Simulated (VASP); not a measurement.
# Li3Cu (Im-3m) in VASP: notebook

Runs on Li3Cu. Level: PBE. Tasks: single point, relaxation of cell and atoms.

All numbers are computed with VASP 6.6.1; they aren't measurements. Logs are shortened: lines on timing, memory, paths and dates and some standing lists are left out, and cuts for length are marked.

## (1) The cell of the first run

The structure is cubic, space group Im-3m (No. 229). The conventional cell has a = 5.053 Å, b = 5.053 Å, c = 5.053 Å, α = 90.00°, β = 90.00°, γ = 90.00°. Li (site symmetry 4/mmm) has 4 Li at 2.53 Å and 2 Cu at 2.53 Å as nearest neighbours. Cu (site symmetry m-3m) is surrounded by 6 Li at 2.53 Å.

The cell was built by a generator and needn't be a form met in nature.

## (2) Single point, PBE (random cell by space group and Wyckoff sites (Im-3m, No. 229))

Contents of INCAR:

```
SYSTEM = Li3Cu
PREC = Accurate
ENCUT = 520
EDIFF = 1E-7
ISMEAR = 0
SIGMA = 0.1
LREAL = .FALSE.
LASPH = .TRUE.
NELM = 100
ALGO = Normal
ISIF = 2
LWAVE = .FALSE.
LCHARG = .FALSE.
GGA = PE
NBANDS = 18
```

Contents of KPOINTS:

```
regular mesh
0
G
  14 14 14
  0 0 0
```

Contents of POSCAR:

```
Li3Cu
1.0
   -2.5264215797      2.5264215797      2.5264215797
    2.5264215797     -2.5264215797      2.5264215797
    2.5264215797      2.5264215797     -2.5264215797
Li Cu
3 1
Direct
    0.0000000000      0.5000000000      0.5000000000
    0.5000000000      0.0000000000      0.5000000000
    0.5000000000      0.5000000000      0.0000000000
    0.0000000000      0.0000000000      0.0000000000
```

Potentials or basis: VASP PAW PBE potentials, release 64 (Li_sv, Cu).

Command:

```sh
cat potpaw_PBE.64/Li_sv/POTCAR potpaw_PBE.64/Cu/POTCAR > POTCAR
mpirun -np 1 vasp_std > vasp.out
```

OUTCAR:

```text
SYSTEM = Li3Cu
   PREC = Accurate
   ENCUT = 520
   EDIFF = 1E-7
   ISMEAR = 0
   LREAL = .FALSE.
   LASPH = .TRUE.
   NELM = 100
   ISIF = 2
   GGA = PE

 ion  position               nearest neighbor table
   1  0.000  0.500  0.500-   2 2.53   3 2.53   4 2.53   4 2.53   3 2.53   2 2.53
   2  0.500  0.000  0.500-   1 2.53   3 2.53   4 2.53   3 2.53   4 2.53   1 2.53
   3  0.500  0.500  0.000-   1 2.53   2 2.53   4 2.53   2 2.53   1 2.53   4 2.53
   4  0.000  0.000  0.000-   1 2.53   2 2.53   3 2.53   1 2.53   2 2.53   3 2.53

  LATTYP: Found a body centered cubic cell.
 ALAT       =     5.0528431594

  Lattice vectors:

 A1 = (  -2.5264215797,   2.5264215797,   2.5264215797)
 A2 = (   2.5264215797,  -2.5264215797,   2.5264215797)
 A3 = (   2.5264215797,   2.5264215797,  -2.5264215797)

Analysis of symmetry for initial positions (statically):
=====================================================================
 Subroutine PRICEL returns:
 Original cell was already a primitive cell.

 Routine SETGRP: Setting up the symmetry group for a
 body centered cubic supercell.

 Subroutine GETGRP returns: Found 48 space group operations
 (whereof 48 operations were pure point group operations)
 out of a pool of 48 trial point group operations.

The static configuration has the point symmetry O_h .

Analysis of symmetry for dynamics (positions and initial velocities):
=====================================================================
 Subroutine PRICEL returns:
 Original cell was already a primitive cell.

 Routine SETGRP: Setting up the symmetry group for a
 body centered cubic supercell.

 Subroutine GETGRP returns: Found 48 space group operations
 (whereof 48 operations were pure point group operations)
 out of a pool of 48 trial point group operations.

The dynamic configuration has the point symmetry O_h .

 Subroutine INISYM returns: Found 48 space group operations
 (whereof 48 operations are pure point group operations),
 and found     1 'primitive' translations

----------------------------------------------------------------------------------------

                                     Primitive cell

  volume of cell :      64.5026

  direct lattice vectors                    reciprocal lattice vectors
    -2.526421580  2.526421580  2.526421580     0.000000000  0.197908379  0.197908379
     2.526421580 -2.526421580  2.526421580     0.197908379  0.000000000  0.197908379
     2.526421580  2.526421580 -2.526421580     0.197908379  0.197908379  0.000000000

  length of vectors
     4.375890537  4.375890537  4.375890537     0.279884714  0.279884714  0.279884714

  position of ions in fractional coordinates (direct lattice)
     0.000000000  0.500000000  0.500000000
     0.500000000  0.000000000  0.500000000
     0.500000000  0.500000000  0.000000000
     0.000000000  0.000000000  0.000000000

  ion indices of the primitive-cell ions
   primitive index   ion index
                 1           1
                 2           2
                 3           3
                 4           4

----------------------------------------------------------------------------------------

 KPOINTS: regular mesh

Automatic generation of k-mesh.
 Grid dimensions read from file:
 generate k-points for:   14   14   14

 Generating k-lattice:

  Cartesian coordinates                     Fractional coordinates (reciprocal lattice)
     0.000000000  0.014136313  0.014136313     0.071428571  0.000000000  0.000000000
     0.014136313  0.000000000  0.014136313     0.000000000  0.071428571  0.000000000
     0.014136313  0.014136313  0.000000000     0.000000000  0.000000000  0.071428571

  Length of vectors
     0.019991765  0.019991765  0.019991765

  Shift w.r.t. Gamma in fractional coordinates (k-lattice)
     0.000000000  0.000000000  0.000000000

 Subroutine IBZKPT returns following result:
 ===========================================

 Found    104 irreducible k-points:

 Following reciprocal coordinates:
            Coordinates               Weight
  0.000000  0.000000  0.000000      1.000000
  0.071429  0.000000  0.000000     12.000000
  0.142857  0.000000  0.000000     12.000000
  0.214286  0.000000  0.000000     12.000000
  0.285714  0.000000  0.000000     12.000000
  0.357143  0.000000  0.000000     12.000000
[... 16 lines left out ...]
  0.285714  0.285714  0.000000     24.000000
  0.357143  0.285714  0.000000     24.000000
 [... further k-points ...]
   k-points           NKPTS =    104   k-points in BZ     NKDIM =    104   number of bands    NBANDS=     18
   number of dos      NEDOS =    301   number of ions     NIONS =      4
   total plane-waves  NPLWV =  46656
   dimension x,y,z NGX =    36 NGY =   36 NGZ =   36
   dimension x,y,z NGXF=    72 NGYF=   72 NGZF=   72
   ions per type =               3   1
   NGX,Y,Z   is equivalent  to a cutoff of  13.68, 13.68, 13.68 a.u.
   NGXF,Y,Z  is equivalent  to a cutoff of  27.35, 27.35, 27.35 a.u.
 SYSTEM =  Li3Cu
   PREC   = accura    normal or accurate (medium, high low for compatibility)
   ISTART =      0    job   : 0-new  1-cont  2-samecut
   ICHARG =      2    charge: 1-file 2-atom 10-const
   ISPIN  =      1    spin polarized calculation?
   LNONCOLLINEAR =      F non collinear calculations
   LSORBIT =      F    spin-orbit coupling
   LASPH  =      T    aspherical Exc in radial PAW
   ENCUT  =  520.0 eV  38.22 Ry    6.18 a.u.   8.14  8.14  8.14*2*pi/ulx,y,z
   NELM   =    100;   NELMIN=  2; NELMDL= -5     # of ELM steps
   EDIFF  = 0.1E-06   stopping-criterion for ELM
   LREAL  =      F    real-space projection
   EDIFFG = 0.1E-05   stopping-criterion for IOM
   NSW    =      0    number of steps for IOM
   IBRION =     -1    ionic relax: 0-MD 1-quasi-New 2-CG
   NFREE  =      0    steps in history (QN), initial steepest desc. (CG)
   ISIF   =      2    stress and relaxation
   ISYM   =      2    0-nonsym 1-usesym 2-fastsym
   POTIM  = 0.5000    time-step for ionic-motion
   TEBEG  =    0.0;   TEEND  =   0.0 temperature during run
   PSTRESS=    0.0 pullay stress
   NELECT =      20.0000    total number of electrons
   NUPDOWN=      -1.0000    fix difference up-down
   EMIN   =  10.00;   EMAX   =-10.00  energy-range for DOS
   EFERMI =   0.00;   METHOD = LEGACY
   ISMEAR =     0;   SIGMA  =   0.10  broadening in eV -4-tet -1-fermi 0-gaus
   EFERMI_NEDOS =   21; number of points for ismear=-14 and -15
   IALGO  =     38    algorithm
   IMIX   =      4    mixing-type and parameters
     AMIX     =   0.40;   BMIX     =  1.00
     AMIX_MAG =   1.60;   BMIX_MAG =  1.00
  volume/ion in A,a.u.               =      16.13       108.82
  Fermi-wavevector in a.u.,A,eV,Ry     =   1.108049  2.093909 16.704864  1.227773
  Thomas-Fermi vector in A             =   2.244571
   LORBIT       =      0    0 simple, 1 ext, 2 COOP (PROOUT), +10 PAW based schemes
   GGA     = PE    functional components
   LHFCALC =     F    Hartree Fock is set to
   AEXX    =    0.0000 exact exchange contribution
   IVDW    =     0    specifies the selected vdW correction
   LEPSILON=     F    determine dielectric tensor
   LRPA    =     F    only Hartree local field effects (RPA)
 non-spin polarized calculation
 Gauss-broadening in eV      SIGMA  =   0.10
  energy-cutoff  :      520.00
  volume of cell :       64.50
 maximum number of plane-waves:      1756
 NGX is ok and might be reduce to    36
   NGX = 17   NGY = 17   NGZ = 17

 number of electron      20.0000020 magnetization

 Free energy of the ion-electron system (eV)
  ---------------------------------------------------
  ext. energy  EPLUGINS =         0.00000000
  ---------------------------------------------------
  free energy    TOTEN  =        -8.75450036 eV

  energy without entropy =       -8.74757207  energy(sigma->0) =       -8.75103621

 E-fermi :   2.0704     XC(G=0):  -8.4336

 val. band max:        2.0629077454   @ k =   0.3571   0.2143   0.0714
 cond. band min:       2.0856285323   @ k =  -0.2857   0.3571   0.1429
 fundamental gap:      0.0227207869
 Fermi energy:         2.0704000201

 k-point     1 :       0.0000    0.0000    0.0000
  band No.  band energies     occupation
      1     -44.3961      2.00000
      2     -44.3271      2.00000
      3     -44.3271      2.00000
      4      -2.8148      2.00000
      5      -0.3956      2.00000
      6      -0.3956      2.00000
[... 10 lines left out ...]
     17       9.2540      0.00000
     18       9.2540      0.00000

 k-point     2 :       0.0714    0.0000    0.0000
  band No.  band energies     occupation
      1     -44.3952      2.00000
      2     -44.3279      2.00000
      3     -44.3272      2.00000
      4      -2.7699      2.00000
      5      -0.4022      2.00000
      6      -0.3993      2.00000
[... 10 lines left out ...]
     17       9.4811      0.00000
     18       9.5141      0.00000

 k-point     3 :       0.1429    0.0000    0.0000
  band No.  band energies     occupation
      1     -44.3928      2.00000
      2     -44.3301      2.00000
      3     -44.3273      2.00000
      4      -2.6364      2.00000
      5      -0.4207      2.00000
      6      -0.4116      2.00000
[... 10 lines left out ...]
     17      10.0926      0.00000
     18      10.1901      0.00000

 k-point     4 :       0.2143    0.0000    0.0000
  band No.  band energies     occupation
      1     -44.3891      2.00000
      2     -44.3335      2.00000
      3     -44.3275      2.00000
      4      -2.4178      2.00000
      5      -0.4477      2.00000
      6      -0.4316      2.00000
[... 10 lines left out ...]
     17      10.9752      0.00000
     18      11.1279      0.00000

 k-point     5 :       0.2857    0.0000    0.0000
  band No.  band energies     occupation
      1     -44.3843      2.00000
      2     -44.3381      2.00000
      3     -44.3277      2.00000
      4      -2.1239      2.00000
      5      -0.4778      2.00000
      6      -0.4499      2.00000
[... 10 lines left out ...]
     17      12.0259      0.00000
     18      12.0570      0.00000

 k-point     6 :       0.3571    0.0000    0.0000
  band No.  band energies     occupation
      1     -44.3789      2.00000
      2     -44.3432      2.00000
      3     -44.3278      2.00000
      4      -1.7816      2.00000
      5      -0.5050      2.00000
      6      -0.4520      2.00000
[... 10 lines left out ...]
     17      11.2339      0.00000
     18      12.6142      0.00000

 k-point     7 :       0.4286    0.0000    0.0000
  band No.  band energies     occupation
      1     -44.3741      2.00000
      2     -44.3479      2.00000
      3     -44.3280      2.00000
      4      -1.4676      2.00000
      5      -0.5240      2.00000
      6      -0.4456      2.00000
[... 10 lines left out ...]
     17      11.7836      0.00000
     18      12.6817      0.00000

 k-point     8 :       0.5000    0.0000    0.0000
  band No.  band energies     occupation
      1     -44.3718      2.00000
      2     -44.3500      2.00000
      3     -44.3281      2.00000
      4      -1.3323      2.00000
      5      -0.5307      2.00000
      6      -0.4505      2.00000
[... 10 lines left out ...]
     17      12.0780      0.00000
     18      12.6068      0.00000
[... 229 lines left out ...]
     17      11.9817      0.00000
     18      12.6723      0.00000

 k-point    20 :       0.2143    0.2143    0.0000
  band No.  band energies     occupation
      1     -44.3774      2.00000
      2     -44.3445      2.00000
      3     -44.3281      2.00000
      4      -1.6861      2.00000
      5      -0.4983      2.00000
      6      -0.4857      2.00000
[... 10 lines left out ...]
     17      11.1734      0.00000
     18      12.1555      0.00000

 k-point    21 :       0.2857    0.2143    0.0000
  band No.  band energies     occupation
      1     -44.3721      2.00000
      2     -44.3495      2.00000
      3     -44.3283      2.00000
      4      -1.3573      2.00000
      5      -0.5133      2.00000
      6      -0.4765      2.00000
[... 10 lines left out ...]
     17      11.1111      0.00000
     18      12.6231      0.00000

 k-point    22 :       0.3571    0.2143    0.0000
  band No.  band energies     occupation
      1     -44.3678      2.00000
      2     -44.3538      2.00000
      3     -44.3284      2.00000
      4      -1.1242      2.00000
      5      -0.5206      2.00000
      6      -0.4686      2.00000
[... 10 lines left out ...]
     17      11.1560      0.00000
     18      13.0371      0.00000

 k-point    23 :       0.2857    0.2857    0.0000
  band No.  band energies     occupation
      1     -44.3670      2.00000
      2     -44.3545      2.00000
      3     -44.3284      2.00000
      4      -1.0894      2.00000
      5      -0.5136      2.00000
      6      -0.4796      2.00000
[... 10 lines left out ...]
     17      10.6588      0.00000
     18      13.2094      0.00000

 k-point    24 :       0.3571    0.2857    0.0000
  band No.  band energies     occupation
      1     -44.3634      2.00000
      2     -44.3579      2.00000
      3     -44.3285      2.00000
      4      -0.9779      2.00000
      5      -0.5102      2.00000
      6      -0.4873      2.00000
[... 10 lines left out ...]
     17      10.3393      0.00000
     18      13.2827      0.00000

 [... further k-points ...]

------------------------ aborting loop because EDIFF is reached ----------------------------------------

  FORCE on cell =-STRESS in cart. coord.  units (eV):
  Direction    XX          YY          ZZ          XY          YZ          ZX
  --------------------------------------------------------------------------------------
  -------------------------------------------------------------------------------------
  Total       -0.0115622     -0.0115622     -0.0115622      0.0000000     -0.0000000      0.0000000
  in kB       -0.2871924     -0.2871924     -0.2871924      0.0000000     -0.0000000      0.0000000
  external PRESSURE =      -0.2871924 kB  Pullay stress =       0.0000000 kB

 VOLUME and BASIS-vectors are now :
 -----------------------------------------------------------------------------
  energy-cutoff  :      520.00
  volume of cell :       64.50
      direct lattice vectors                 reciprocal lattice vectors
    -2.526421580  2.526421580  2.526421580     0.000000000  0.197908379  0.197908379
     2.526421580 -2.526421580  2.526421580     0.197908379  0.000000000  0.197908379
     2.526421580  2.526421580 -2.526421580     0.197908379  0.197908379  0.000000000

 POSITION                                       TOTAL-FORCE (eV/Angst)
 -----------------------------------------------------------------------------------
      2.52642      0.00000      0.00000        -0.000000     -0.000000     -0.000000
      0.00000      2.52642      0.00000        -0.000000      0.000000      0.000000
      0.00000      0.00000      2.52642         0.000000      0.000000      0.000000
      0.00000      0.00000      0.00000         0.000000      0.000000      0.000000
 -----------------------------------------------------------------------------------
    total drift:                                0.000000      0.000000     -0.000000

  FREE ENERGIE OF THE ION-ELECTRON SYSTEM (eV)
  ---------------------------------------------------
  free  energy   TOTEN  =        -8.7545003553 eV

  energy  without entropy=       -8.7475720719  energy(sigma->0) =       -8.75103621
```

It took 62 s on 1 thread of Intel Xeon 6975P-C (Granite Rapids), shared host; peak memory 0.26 GiB.

Results:

```yaml
Free_energy: -8.7545 eV
Band_gap_on_the_k_mesh: none (metal or under the smearing width)
```

Levels at points of the mesh, in eV from the Fermi level:
```csv
k point,band 8,band 9,band 10,band 11,band 12,band 13
"(0.00, 0.00, 0.00)",-2.41,-2.41,3.70,3.70,3.70,3.75
"(0.50, 0.00, 0.00)",-2.31,-2.17,-1.70,1.87,2.53,3.46
"(0.50, 0.50, 0.50)",-2.32,-0.95,-0.95,-0.95,-0.56,3.48
```

Caveat: the cutoff is under 1.25 times the usual one of these potentials, so pressure, stress and relaxed cells hold a basis-set (Pulay) error.

## (3) Relaxation of cell and atoms, PBE (random cell by space group and Wyckoff sites (Im-3m, No. 229))

Contents of INCAR:

```
ALGO = Normal
EDIFF = 1E-6
EDIFFG = -0.01
ENCUT = 600
GGA = PE
IBRION = 2
ISIF = 3
ISMEAR = 0
LASPH = True
LCHARG = False
LREAL = False
LWAVE = False
NELM = 100
NSW = 100
PREC = Accurate
SIGMA = 0.1
```

Contents of KPOINTS:

```
k-points
0
Gamma
  14 14 14
```

Contents of POSCAR:

```
Li3Cu
1.0
   -2.5189948545      2.5189948545      2.5189948545
    2.5189948545     -2.5189948545      2.5189948545
    2.5189948545      2.5189948545     -2.5189948545
Li Cu
3 1
Direct
    0.0000000000      0.5000000000      0.5000000000
    0.5000000000      0.0000000000      0.5000000000
    0.5000000000      0.5000000000      0.0000000000
    0.0000000000      0.0000000000      0.0000000000
```

Potentials or basis: VASP PAW PBE potentials, release 64 (Li_sv, Cu).

Command:

```sh
cat potpaw_PBE.64/Li_sv/POTCAR potpaw_PBE.64/Cu/POTCAR > POTCAR
mpirun -np 1 vasp_std > vasp.out
```

Run time: 45 s. Hardware: 1 thread of Intel Xeon 6975P-C (Granite Rapids), shared host; peak memory 0.27 GiB.

It converged, with:

```
Free energy             : -8.7535 eV
Pressure after relaxing : 0.1 GPa
Band gap on the k mesh  : none (metal or under the smearing width)
```

Final structure:
```
Li Cu
1.0
    -2.51899    2.51899    2.51899
     2.51899   -2.51899    2.51899
     2.51899    2.51899   -2.51899
Li Cu
3 1
Direct
  0.00000 0.50000 0.50000
  0.50000 0.00000 0.50000
  0.50000 0.50000 0.00000
  0.00000 0.00000 0.00000
```

Levels at points of the mesh, in eV from the Fermi level:
```tsv
k point	band 8	band 9	band 10	band 11	band 12	band 13
(0.00, 0.00, 0.00)	-2.43	-2.43	3.72	3.72	3.72	3.76
(0.50, 0.00, 0.00)	-2.32	-2.18	-1.71	1.87	2.55	3.49
(0.50, 0.50, 0.50)	-2.34	-0.97	-0.97	-0.97	-0.54	3.51
```

Caveat: the cutoff is under 1.25 times the usual one of these potentials, so pressure, stress and relaxed cells hold a basis-set (Pulay) error; the relaxation stopped at its first step, so nothing moved.
